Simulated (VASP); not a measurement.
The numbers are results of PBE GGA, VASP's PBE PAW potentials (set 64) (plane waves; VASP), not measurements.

The input files of a VASP run:

### KPOINTS
```
Automatic
0
Gamma
  7 7 1
0 0 0
```

**POSCAR**
```
Al3Sc(100) slab
1.0
  4.1069835801   0.0000000000   0.0000000000
  0.0000000000   4.1069835801   0.0000000000
  0.0000000000   0.0000000000  31.4534840039
Sc Al
4 12
Cartesian
  0.0000000000   0.0000000000   8.5395265466
  0.0000000000   0.0000000000  12.6465023134
  0.0000000000   0.0000000000  16.7534780803
  0.0000000000   0.0000000000  20.8604853006
  2.0534917900   2.0534917900   8.5395265466
  0.0000000000   2.0534917900  10.5929987033
  2.0534917900   0.0000000000  10.5929987033
  2.0534917900   2.0534917900  12.6465023134
  0.0000000000   2.0534917900  14.7000059236
  2.0534917900   0.0000000000  14.7000059236
  2.0534917900   2.0534917900  16.7534780803
  0.0000000000   2.0534917900  18.8069816905
  2.0534917900   0.0000000000  18.8069816905
  2.0534917900   2.0534917900  20.8604853006
  0.0000000000   2.0534917900  22.9139574573
  2.0534917900   0.0000000000  22.9139574573
```

**INCAR**
```
SYSTEM = Al3Sc(100) slab
PREC = Normal
ENCUT = 400
EDIFF = 1E-5
NELM = 100
ALGO = Normal
LREAL = .FALSE.
LASPH = .TRUE.
ISMEAR = 1
SIGMA = 0.1
GGA = PE
LMAXMIX = 4
LWAVE = .TRUE.
LCHARG = .FALSE.
NELMIN = 4
LDIPOL = .TRUE.
IDIPOL = 3
DIPOL = 0.5 0.5 0.5
IBRION = 2
ISIF = 2
NSW = 50
EDIFFG = -0.03
```

POTCAR, in this order: Sc_sv Al (PBE.64 set). Program: vasp_std.

The resulting files:

OSZICAR:
```
       N       E                     dE             d eps       ncg     rms          rms(c)
DAV:   1     0.849457463413E+03    0.84946E+03   -0.29218E+04  1212   0.109E+03
DAV:   2     0.363463331445E+01   -0.84582E+03   -0.83486E+03  1284   0.498E+02
DAV:   3    -0.767368030343E+02   -0.80371E+02   -0.76851E+02  1624   0.168E+02
DAV:   4    -0.807248335680E+02   -0.39880E+01   -0.38559E+01  1608   0.349E+01
DAV:   5    -0.808617268262E+02   -0.13689E+00   -0.13505E+00  1632   0.669E+00    0.170E+01
DAV:   6    -0.813207174253E+02   -0.45899E+00   -0.60409E+01  1512   0.374E+01    0.119E+01
DAV:   7    -0.145209212631E+03   -0.63888E+02   -0.53547E+02  1735   0.984E+01    0.246E+01
DAV:   8    -0.761277453930E+02    0.69081E+02   -0.19245E+02  1744   0.692E+01    0.110E+01
DAV:   9    -0.751375339083E+02    0.99021E+00   -0.58361E+01  1600   0.363E+01    0.633E+00
DAV:  10    -0.749182826147E+02    0.21925E+00   -0.24833E+01  1440   0.179E+01    0.347E+00
DAV:  11    -0.746141728599E+02    0.30411E+00   -0.70388E+00  1432   0.967E+00    0.270E+00
DAV:  12    -0.744213276343E+02    0.19285E+00   -0.12609E+00  1488   0.507E+00    0.160E+00
DAV:  13    -0.743734702222E+02    0.47857E-01   -0.45983E-01  1512   0.292E+00    0.951E-01
DAV:  14    -0.743611211302E+02    0.12349E-01   -0.55433E-02  1584   0.132E+00    0.579E-01
DAV:  15    -0.743583236934E+02    0.27974E-02   -0.16414E-02  1560   0.530E-01    0.449E-01
DAV:  16    -0.743560608341E+02    0.22629E-02   -0.11996E-02  1336   0.464E-01    0.202E-01
DAV:  17    -0.743560689099E+02   -0.80757E-05   -0.36533E-03  1392   0.311E-01    0.123E-01
DAV:  18    -0.743561557746E+02   -0.86865E-04   -0.20141E-03  1440   0.177E-01    0.703E-02
DAV:  19    -0.743565534697E+02   -0.39770E-03   -0.52358E-04  1256   0.119E-01    0.502E-02
DAV:  20    -0.743569653764E+02   -0.41191E-03   -0.51192E-04  1248   0.106E-01    0.216E-02
DAV:  21    -0.743570915475E+02   -0.12617E-03   -0.16842E-04  1128   0.549E-02    0.207E-02
DAV:  22    -0.743572138932E+02   -0.12235E-03   -0.21185E-05   912   0.294E-02    0.160E-02
DAV:  23    -0.743573374095E+02   -0.12352E-03   -0.28807E-05   944   0.298E-02    0.850E-03
DAV:  24    -0.743574025107E+02   -0.65101E-04   -0.20746E-05   936   0.241E-02    0.632E-03
DAV:  25    -0.743574262881E+02   -0.23777E-04   -0.76583E-06   792   0.191E-02    0.429E-03
DAV:  26    -0.743574250203E+02    0.12679E-05   -0.16677E-06   768   0.838E-03
   1 F= -.74357425E+02 E0= -.74355933E+02  d E =-.743574E+02
       N       E                     dE             d eps       ncg     rms          rms(c)
DAV:   1    -0.743643284091E+02   -0.69021E-02   -0.99618E-01  1132   0.862E+00    0.153E-01
DAV:   2    -0.743773435228E+02   -0.13015E-01   -0.98256E-02  1488   0.178E+00    0.307E-01
DAV:   3    -0.743707603707E+02    0.65832E-02   -0.92633E-02  1624   0.115E+00    0.158E-01
DAV:   4    -0.743688874381E+02    0.18729E-02   -0.11706E-02  1504   0.473E-01    0.741E-02
DAV:   5    -0.743688768615E+02    0.10577E-04   -0.14071E-03  1432   0.196E-01    0.563E-02
DAV:   6    -0.743688530452E+02    0.23816E-04   -0.36771E-04  1248   0.998E-02    0.385E-02
DAV:   7    -0.743688660727E+02   -0.13028E-04   -0.10979E-04  1232   0.554E-02    0.192E-02
DAV:   8    -0.743688643122E+02    0.17605E-05   -0.84157E-05   888   0.435E-02
   2 F= -.74368864E+02 E0= -.74367388E+02  d E =-.114393E-01
       N       E                     dE             d eps       ncg     rms          rms(c)
DAV:   1    -0.743673761819E+02    0.14899E-02   -0.29111E+00  1145   0.145E+01    0.237E-01
DAV:   2    -0.744054709139E+02   -0.38095E-01   -0.26937E-01  1448   0.262E+00    0.531E-01
DAV:   3    -0.743792249275E+02    0.26246E-01   -0.25429E-01  1624   0.191E+00    0.212E-01
DAV:   4    -0.743762517008E+02    0.29732E-02   -0.24068E-02  1488   0.677E-01    0.123E-01
DAV:   5    -0.743761435494E+02    0.10815E-03   -0.38926E-03  1480   0.326E-01    0.890E-02
DAV:   6    -0.743761033103E+02    0.40239E-04   -0.92807E-04  1336   0.159E-01    0.647E-02
DAV:   7    -0.743761198742E+02   -0.16564E-04   -0.28920E-04  1288   0.814E-02    0.339E-02
DAV:   8    -0.743760997862E+02    0.20088E-04   -0.24634E-04  1200   0.618E-02    0.967E-03
DAV:   9    -0.743761033696E+02   -0.35834E-05   -0.88004E-05   976   0.428E-02
   3 F= -.74376103E+02 E0= -.74374588E+02  d E =-.186783E-01
       N       E                     dE             d eps       ncg     rms          rms(c)
DAV:   1    -0.743770097952E+02   -0.91001E-03   -0.55323E-01  1161   0.801E+00    0.104E-01
DAV:   2    -0.743794700943E+02   -0.24603E-02   -0.26593E-02  1290   0.981E-01    0.783E-02
DAV:   3    -0.743831850151E+02   -0.37149E-02   -0.26344E-02  1656   0.618E-01    0.211E-01
DAV:   4    -0.743793937703E+02    0.37912E-02   -0.19327E-02  1648   0.477E-01    0.468E-02
DAV:   5    -0.743794141772E+02   -0.20407E-04   -0.61737E-04  1432   0.128E-01    0.407E-02
DAV:   6    -0.743793861153E+02    0.28062E-04   -0.22613E-04  1280   0.974E-02    0.201E-02
DAV:   7    -0.743793872495E+02   -0.11341E-05   -0.29299E-05   952   0.324E-02
   4 F= -.74379387E+02 E0= -.74377794E+02  d E =-.328388E-02
       N       E                     dE             d eps       ncg     rms          rms(c)
DAV:   1    -0.743761663484E+02    0.32198E-02   -0.11386E+00  1144   0.115E+01    0.145E-01
DAV:   2    -0.743811246218E+02   -0.49583E-02   -0.54797E-02  1284   0.139E+00    0.103E-01
DAV:   3    -0.743841535598E+02   -0.30289E-02   -0.21099E-02  1624   0.624E-01    0.188E-01
DAV:   4    -0.743812407375E+02    0.29128E-02   -0.20186E-02  1632   0.494E-01    0.795E-02
DAV:   5    -0.743811483112E+02    0.92426E-04   -0.14513E-03  1472   0.181E-01    0.543E-02
DAV:   6    -0.743811012132E+02    0.47098E-04   -0.40423E-04  1328   0.128E-01    0.280E-02
DAV:   7    -0.743811048161E+02   -0.36029E-05   -0.67833E-05  1224   0.432E-02
   5 F= -.74381105E+02 E0= -.74379396E+02  d E =-.500145E-02
       N       E                     dE             d eps       ncg     rms          rms(c)
DAV:   1    -0.743808851373E+02    0.21608E-03   -0.23894E-01  1148   0.555E+00    0.670E-02
DAV:   2    -0.743820934225E+02   -0.12083E-02   -0.12820E-02  1400   0.674E-01    0.592E-02
DAV:   3    -0.743823012268E+02   -0.20780E-03   -0.29120E-03  1616   0.282E-01    0.606E-02
DAV:   4    -0.743821945067E+02    0.10672E-03   -0.43377E-03  1320   0.236E-01    0.590E-02
DAV:   5    -0.743820041439E+02    0.19036E-03   -0.93160E-04  1231   0.123E-01    0.232E-02
DAV:   6    -0.743820019430E+02    0.22009E-05   -0.69206E-05  1136   0.497E-02
   6 F= -.74382002E+02 E0= -.74380283E+02  d E =-.897127E-03
```

**OUTCAR**
```
------------------------ aborting loop because EDIFF is reached ----------------------------------------
  FORCE on cell =-STRESS in cart. coord.  units (eV):
  Direction    XX          YY          ZZ          XY          YZ          ZX
  --------------------------------------------------------------------------------------
  Total       -3.7666137     -3.7666137      0.9454522      0.0000000      0.0000000      0.0000000
  in kB      -11.3748838    -11.3748838      2.8551929      0.0000000      0.0000000      0.0000000
  external PRESSURE =      -6.6315249 kB  Pullay stress =       0.0000000 kB
  volume of cell :      530.54
      direct lattice vectors                 reciprocal lattice vectors
     4.106983580  0.000000000  0.000000000     0.243487703  0.000000000  0.000000000
     0.000000000  4.106983580  0.000000000     0.000000000  0.243487703  0.000000000
     0.000000000  0.000000000 31.453484004     0.000000000  0.000000000  0.031792980
 POSITION                                       TOTAL-FORCE (eV/Angst)
 -----------------------------------------------------------------------------------
      0.00000      0.00000      8.52029         0.000000     -0.000000     -0.017131
      0.00000      0.00000     12.63501         0.000000     -0.000000      0.014835
      0.00000      0.00000     16.74854         0.000000     -0.000000     -0.016031
      4.10698      0.00000     20.83578         0.000000     -0.000000      0.022904
      2.05349      2.05349      8.59701         0.000000     -0.000000     -0.020629
      0.00000      2.05349     10.55907         0.000000      0.000000     -0.002712
      2.05349      0.00000     10.55907         0.000000     -0.000000     -0.002712
      2.05349      2.05349     12.65398         0.000000     -0.000000     -0.025701
      0.00000      2.05349     14.69439         0.000000     -0.000000     -0.023238
      2.05349      0.00000     14.69439         0.000000      0.000000     -0.023238
      2.05349      2.05349     16.74819         0.000000     -0.000000     -0.013200
      0.00000      2.05349     18.79896         0.000000      0.000000      0.023030
      2.05349      0.00000     18.79896         0.000000     -0.000000      0.023030
      2.05349      2.05349     20.89054         0.000000      0.000000      0.013542
      0.00000      2.05349     22.94684        -0.000000     -0.000000      0.023625
      2.05349      0.00000     22.94684         0.000000     -0.000000      0.023625
 -----------------------------------------------------------------------------------
    total drift:                                0.000000     -0.000000     -0.004955
  FREE ENERGIE OF THE ION-ELECTRON SYSTEM (eV)
  ---------------------------------------------------
  free  energy   TOTEN  =       -74.3820019430 eV

  energy  without entropy=      -74.3768447028  energy(sigma->0) =      -74.38028286

 reached required accuracy - stopping structural energy minimisation
```
(Selected blocks of OUTCAR.)

**CONTCAR**
```
Al3Sc(100) slab
   1.00000000000000
     4.1069835800999996    0.0000000000000000    0.0000000000000000
     0.0000000000000000    4.1069835800999996    0.0000000000000000
     0.0000000000000000    0.0000000000000000   31.4534840039000017
  Sc              Al
     4    12
Direct
     0.0000000000000000    0.0000000000000000    0.2708854150283232
     0.0000000000000000    0.0000000000000000    0.4017047425728816
     0.0000000000000000    0.0000000000000000    0.5324858877517383
     1.0000000000000000    0.0000000000000000    0.6624316901613299
     0.5000000000000000    0.5000000000000000    0.2733245291431976
     0.0000000000000000    0.5000000000000000    0.3357042607723742
     0.5000000000000000    0.0000000000000000    0.3357042607723742
     0.5000000000000000    0.5000000000000000    0.4023076594315184
     0.0000000000000000    0.5000000000000000    0.4671785713319003
     0.5000000000000000    0.0000000000000000    0.4671785713319003
     0.5000000000000000    0.5000000000000000    0.5324747730762091
     0.0000000000000000    0.5000000000000000    0.5976749976995870
     0.5000000000000000    0.0000000000000000    0.5976749976995870
     0.5000000000000000    0.5000000000000000    0.6641725080517472
     0.0000000000000000    0.5000000000000000    0.7295485675876658
     0.5000000000000000    0.0000000000000000    0.7295485675876658
```

The cell is a thin slab with vacuum, built from Al3Sc (L1_2): (100) face.
